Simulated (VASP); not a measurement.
# SrCd (P4mm) in VASP: single point with PBEsol

Aim: the single point of SrCd with PBEsol.

Program: VASP 6.6.1. These are calculated values, not measurements. Logs are shortened: lines on timing, memory, paths and dates and some standing lists are left out, and cuts for length are marked.

### 1 The cell of the first run

It takes space group P4mm (No. 99, tetragonal). The conventional cell has a = 3.973 Å, b = 3.973 Å, c = 3.973 Å, α = 90.00°, β = 90.00°, γ = 90.00°. Within 4.4 Å of Sr (site symmetry 4mm) lie 8 Cd at 3.33 to 3.56 Å and 6 Sr at 3.97 Å. Within 4.4 Å of Cd (site symmetry 4mm) lie 8 Sr at 3.33 to 3.56 Å and 6 Cd at 3.97 Å.

### 2 Single point, PBEsol (atom 2 (Cd) moved 0.2 Å along x)

The input, INCAR:

```
SYSTEM = SrCd
  PREC = Accurate
  ENCUT = 500
  EDIFF = 1E-6
  ISMEAR = 0
  SIGMA = 0.05
  LREAL = .FALSE.
  LASPH = .TRUE.
  NELM = 120
  ALGO = Normal
  ISIF = 2
  LWAVE = .FALSE.
  LCHARG = .TRUE.
  GGA = PS
  LELF = .TRUE.
  LVHAR = .TRUE.
  NBANDS = 18
  GGA_COMPAT = .FALSE.
```

The input, KPOINTS:

```
regular mesh
0
G
  8 8 8
  0 0 0
```

The input, POSCAR:

```
SrCd
1.0
    3.9725352503      0.0000000000      0.0000000000
    0.0000000000      3.9725352503      0.0000000000
    0.0000000000      0.0000000000      3.9725352503
Sr Cd
1 1
Direct
    0.0000000000      0.0000000000      0.0000000000
    0.5503456829      0.5000000000      0.5000000000
```

Potentials or basis: VASP PAW PBE potentials, release 64 (Sr_sv, Cd).

Started as:

```console
> cat potpaw_PBE.64/Sr_sv/POTCAR potpaw_PBE.64/Cd/POTCAR > POTCAR
> mpirun -np 1 vasp_std > vasp.out
```

OUTCAR:

```text
SYSTEM = SrCd
   PREC = Accurate
   ENCUT = 500
   EDIFF = 1E-6
   ISMEAR = 0
   LREAL = .FALSE.
   LASPH = .TRUE.
   NELM = 120
   ISIF = 2
   GGA = PS

 ion  position               nearest neighbor table
   1  0.000  0.000  0.000-   2 3.33   2 3.33   2 3.33   2 3.33   2 3.56   2 3.56   2 3.56   2 3.56

   2  0.550  0.500  0.500-   1 3.33   1 3.33   1 3.33   1 3.33   1 3.56   1 3.56   1 3.56   1 3.56

  LATTYP: Found a simple cubic cell.
 ALAT       =     3.9725352503

  Lattice vectors:

 A1 = (   3.9725352503,   0.0000000000,   0.0000000000)
 A2 = (   0.0000000000,   3.9725352503,   0.0000000000)
 A3 = (   0.0000000000,   0.0000000000,   3.9725352503)

Analysis of symmetry for initial positions (statically):
=====================================================================
 Subroutine PRICEL returns:
 Original cell was already a primitive cell.

 Routine SETGRP: Setting up the symmetry group for a
 simple cubic supercell.

 Subroutine GETGRP returns: Found  8 space group operations
 (whereof  8 operations were pure point group operations)
 out of a pool of 48 trial point group operations.

The static configuration has the point symmetry C_4v.

Analysis of symmetry for dynamics (positions and initial velocities):
=====================================================================
 Subroutine PRICEL returns:
 Original cell was already a primitive cell.

 Routine SETGRP: Setting up the symmetry group for a
 simple cubic supercell.

 Subroutine GETGRP returns: Found  8 space group operations
 (whereof  8 operations were pure point group operations)
 out of a pool of 48 trial point group operations.

The dynamic configuration has the point symmetry C_4v.

 Subroutine INISYM returns: Found  8 space group operations
 (whereof  8 operations are pure point group operations),
 and found     1 'primitive' translations

----------------------------------------------------------------------------------------

                                     Primitive cell

  volume of cell :      62.6907

  direct lattice vectors                    reciprocal lattice vectors
     3.972535250  0.000000000  0.000000000     0.251728414  0.000000000  0.000000000
     0.000000000  3.972535250  0.000000000     0.000000000  0.251728414  0.000000000
     0.000000000  0.000000000  3.972535250     0.000000000  0.000000000  0.251728414

  length of vectors
     3.972535250  3.972535250  3.972535250     0.251728414  0.251728414  0.251728414

  position of ions in fractional coordinates (direct lattice)
     0.000000000  0.000000000  0.000000000
     0.550345683  0.500000000  0.500000000

  ion indices of the primitive-cell ions
   primitive index   ion index
                 1           1
                 2           2

----------------------------------------------------------------------------------------

 KPOINTS: regular mesh

Automatic generation of k-mesh.
 Grid dimensions read from file:
 generate k-points for:    8    8    8

 Generating k-lattice:

  Cartesian coordinates                     Fractional coordinates (reciprocal lattice)
     0.031466052  0.000000000  0.000000000     0.125000000  0.000000000  0.000000000
     0.000000000  0.031466052  0.000000000     0.000000000  0.125000000  0.000000000
     0.000000000  0.000000000  0.031466052     0.000000000  0.000000000  0.125000000

  Length of vectors
     0.031466052  0.031466052  0.031466052

  Shift w.r.t. Gamma in fractional coordinates (k-lattice)
     0.000000000  0.000000000  0.000000000

 Subroutine IBZKPT returns following result:
 ===========================================

 Found     75 irreducible k-points:

 Following reciprocal coordinates:
            Coordinates               Weight
  0.000000  0.000000  0.000000      1.000000
  0.125000  0.000000  0.000000      2.000000
  0.000000  0.125000  0.000000      4.000000
  0.250000  0.000000  0.000000      2.000000
  0.000000  0.250000  0.000000      4.000000
  0.375000  0.000000  0.000000      2.000000
[... 16 lines left out ...]
  0.375000  0.250000  0.000000      8.000000
  0.000000  0.375000  0.250000      8.000000
 [... further k-points ...]
   k-points           NKPTS =     75   k-points in BZ     NKDIM =     75   number of bands    NBANDS=     18
   number of dos      NEDOS =    301   number of ions     NIONS =      2
   total plane-waves  NPLWV =  27000
   dimension x,y,z NGX =    30 NGY =   30 NGZ =   30
   dimension x,y,z NGXF=    60 NGYF=   60 NGZF=   60
   ions per type =               1   1
   NGX,Y,Z   is equivalent  to a cutoff of  12.55, 12.55, 12.55 a.u.
   NGXF,Y,Z  is equivalent  to a cutoff of  25.11, 25.11, 25.11 a.u.
 SYSTEM =  SrCd
   PREC   = accura    normal or accurate (medium, high low for compatibility)
   ISTART =      0    job   : 0-new  1-cont  2-samecut
   ICHARG =      2    charge: 1-file 2-atom 10-const
   ISPIN  =      1    spin polarized calculation?
   LNONCOLLINEAR =      F non collinear calculations
   LSORBIT =      F    spin-orbit coupling
   LASPH  =      T    aspherical Exc in radial PAW
   ENCUT  =  500.0 eV  36.75 Ry    6.06 a.u.   7.24  7.24  7.24*2*pi/ulx,y,z
   NELM   =    120;   NELMIN=  2; NELMDL= -5     # of ELM steps
   EDIFF  = 0.1E-05   stopping-criterion for ELM
   LREAL  =      F    real-space projection
   EDIFFG = 0.1E-04   stopping-criterion for IOM
   NSW    =      0    number of steps for IOM
   IBRION =     -1    ionic relax: 0-MD 1-quasi-New 2-CG
   NFREE  =      0    steps in history (QN), initial steepest desc. (CG)
   ISIF   =      2    stress and relaxation
   ISYM   =      2    0-nonsym 1-usesym 2-fastsym
   POTIM  = 0.5000    time-step for ionic-motion
   TEBEG  =    0.0;   TEEND  =   0.0 temperature during run
   PSTRESS=    0.0 pullay stress
   NELECT =      22.0000    total number of electrons
   NUPDOWN=      -1.0000    fix difference up-down
   EMIN   =  10.00;   EMAX   =-10.00  energy-range for DOS
   EFERMI =   0.00;   METHOD = LEGACY
   ISMEAR =     0;   SIGMA  =   0.05  broadening in eV -4-tet -1-fermi 0-gaus
   EFERMI_NEDOS =   21; number of points for ismear=-14 and -15
   IALGO  =     38    algorithm
   IMIX   =      4    mixing-type and parameters
     AMIX     =   0.40;   BMIX     =  1.00
     AMIX_MAG =   1.60;   BMIX_MAG =  1.00
  volume/ion in A,a.u.               =      31.35       211.53
  Fermi-wavevector in a.u.,A,eV,Ry     =   1.154732  2.182128 18.142098  1.333407
  Thomas-Fermi vector in A             =   2.291366
   LORBIT       =      0    0 simple, 1 ext, 2 COOP (PROOUT), +10 PAW based schemes
   GGA     = PS    functional components
   LHFCALC =     F    Hartree Fock is set to
   AEXX    =    0.0000 exact exchange contribution
   IVDW    =     0    specifies the selected vdW correction
   LEPSILON=     F    determine dielectric tensor
   LRPA    =     F    only Hartree local field effects (RPA)
 non-spin polarized calculation
 Gauss-broadening in eV      SIGMA  =   0.05
  energy-cutoff  :      500.00
  volume of cell :       62.69
 maximum number of plane-waves:      1622
 NGX is ok and might be reduce to    30
   NGX = 15   NGY = 15   NGZ = 15

 number of electron      22.0000008 magnetization

 Free energy of the ion-electron system (eV)
  ---------------------------------------------------
  ext. energy  EPLUGINS =         0.00000000
  ---------------------------------------------------
  free energy    TOTEN  =        -3.62871139 eV

  energy without entropy =       -3.62598648  energy(sigma->0) =       -3.62734893

 E-fermi :   2.2913     XC(G=0):  -9.3783

 val. band max:        2.2671298193   @ k =   0.1250   0.0000   0.2500
 cond. band min:       2.3008647470   @ k =   0.0000   0.2500   0.2500
 fundamental gap:      0.0337349277
 Fermi energy:         2.2913199728

 k-point     1 :       0.0000    0.0000    0.0000
  band No.  band energies     occupation
      1     -33.3650      2.00000
      2     -15.3268      2.00000
      3     -15.3268      2.00000
      4     -15.3260      2.00000
      5      -6.4083      2.00000
      6      -6.3981      2.00000
[... 10 lines left out ...]
     17       7.6013      0.00000
     18       7.6013      0.00000

 k-point     2 :       0.1250    0.0000    0.0000
  band No.  band energies     occupation
      1     -33.3630      2.00000
      2     -15.3644      2.00000
      3     -15.3241      2.00000
      4     -15.3241      2.00000
      5      -6.4039      2.00000
      6      -6.3714      2.00000
[... 10 lines left out ...]
     17       8.1955      0.00000
     18       8.1955      0.00000

 k-point     3 :       0.0000    0.1250    0.0000
  band No.  band energies     occupation
      1     -33.3630      2.00000
      2     -15.3656      2.00000
      3     -15.3241      2.00000
      4     -15.3232      2.00000
      5      -6.3977      2.00000
      6      -6.3776      2.00000
[... 10 lines left out ...]
     17       8.2315      0.00000
     18       8.2386      0.00000

 k-point     4 :       0.2500    0.0000    0.0000
  band No.  band energies     occupation
      1     -33.3582      2.00000
      2     -15.4553      2.00000
      3     -15.3174      2.00000
      4     -15.3174      2.00000
      5      -6.3933      2.00000
      6      -6.3072      2.00000
[... 375 lines left out ...]
      4     -15.3050      2.00000
      5      -6.3428      2.00000
      6      -6.3064      2.00000
[... 10 lines left out ...]
     17       7.8351      0.00000
     18      10.3617      0.00000

 k-point    23 :       0.3750    0.2500    0.0000
  band No.  band energies     occupation
      1     -33.3468      2.00000
      2     -15.5231      2.00000
      3     -15.4290      2.00000
      4     -15.2983      2.00000
      5      -6.3375      2.00000
      6      -6.3284      2.00000
[... 10 lines left out ...]
     17       8.3097      0.00000
     18      10.1632      0.00000

 k-point    24 :       0.0000    0.3750    0.2500
  band No.  band energies     occupation
      1     -33.3468      2.00000
      2     -15.5257      2.00000
      3     -15.4289      2.00000
      4     -15.2971      2.00000
      5      -6.3347      2.00000
      6      -6.3308      2.00000
[... 10 lines left out ...]
     17       8.2788      0.00000
     18      10.2089      0.00000

 [... further k-points ...]

------------------------ aborting loop because EDIFF is reached ----------------------------------------

  FORCE on cell =-STRESS in cart. coord.  units (eV):
  Direction    XX          YY          ZZ          XY          YZ          ZX
  --------------------------------------------------------------------------------------
  -------------------------------------------------------------------------------------
  Total        0.0778247      0.1861739      0.1861739     -0.0000000      0.0000000      0.0000000
  in kB        1.9889541      4.7580188      4.7580188     -0.0000000      0.0000000      0.0000000
  external PRESSURE =       3.8349972 kB  Pullay stress =       0.0000000 kB

 VOLUME and BASIS-vectors are now :
 -----------------------------------------------------------------------------
  energy-cutoff  :      500.00
  volume of cell :       62.69
      direct lattice vectors                 reciprocal lattice vectors
     3.972535250  0.000000000  0.000000000     0.251728414  0.000000000  0.000000000
     0.000000000  3.972535250  0.000000000     0.000000000  0.251728414  0.000000000
     0.000000000  0.000000000  3.972535250     0.000000000  0.000000000  0.251728414

 POSITION                                       TOTAL-FORCE (eV/Angst)
 -----------------------------------------------------------------------------------
      0.00000      0.00000      0.00000         0.415423      0.000000     -0.000000
      2.18627      1.98627      1.98627        -0.415423     -0.000000      0.000000
 -----------------------------------------------------------------------------------
    total drift:                                0.000344      0.000000      0.000000

  FREE ENERGIE OF THE ION-ELECTRON SYSTEM (eV)
  ---------------------------------------------------
  free  energy   TOTEN  =        -3.6287113857 eV

  energy  without entropy=       -3.6259864776  energy(sigma->0) =       -3.62734893
```

Run time: 44 s. Hardware: 1 thread of AMD EPYC 7R13 (Zen 3), shared host; peak memory 0.2 GiB.

Results:

```yaml
Free_energy: -3.6287 eV
Pressure: 0.4 GPa
Largest_force: 0.415 eV/Å
Band_gap_on_the_k_mesh: zero (bands 11 and 12 overlap by 2.06 eV)
```

Forces on the atoms (eV/Å):
```
Sr   0.415  0.000  0.000
Cd  -0.415  0.000  0.000
```

Stress tensor (GPa, compression positive):
```
0.20 0.00 0.00
0.00 0.48 0.00
0.00 0.00 0.48
```

Levels at points of the mesh, in eV from the Fermi level:
| k point | band 8 | band 9 | band 10 | band 11 | band 12 | band 13 | band 14 | band 15 |
| --- | --- | --- | --- | --- | --- | --- | --- | --- |
| (0.00, 0.00, 0.00) | -8.53 | -8.53 | -5.93 | 1.21 | 1.30 | 4.04 | 4.04 | 4.23 |
| (0.50, 0.00, 0.00) | -8.53 | -8.51 | -3.68 | -2.47 | 1.70 | 2.24 | 2.24 | 5.34 |
| (0.00, 0.50, 0.00) | -8.52 | -8.51 | -3.64 | -2.50 | 1.71 | 2.22 | 2.30 | 5.36 |
| (0.50, 0.50, 0.00) | -8.60 | -8.40 | -3.19 | -0.06 | -0.04 | 1.15 | 3.80 | 3.89 |
| (0.00, 0.50, 0.50) | -8.60 | -8.40 | -3.23 | -0.03 | -0.03 | 1.10 | 3.86 | 3.86 |
| (0.50, 0.50, 0.50) | -8.39 | -8.39 | -1.15 | -0.85 | -0.85 | -0.47 | 4.66 | 4.66 |

Caveat: the cell differs from its parent crystal (atom 2 (Cd) moved 0.2 Å along x); the PAW data sets were made with another functional, which shifts forces and pressure a little.

The gap in the log of VASP goes by the Fermi energy; the results here count the filled bands.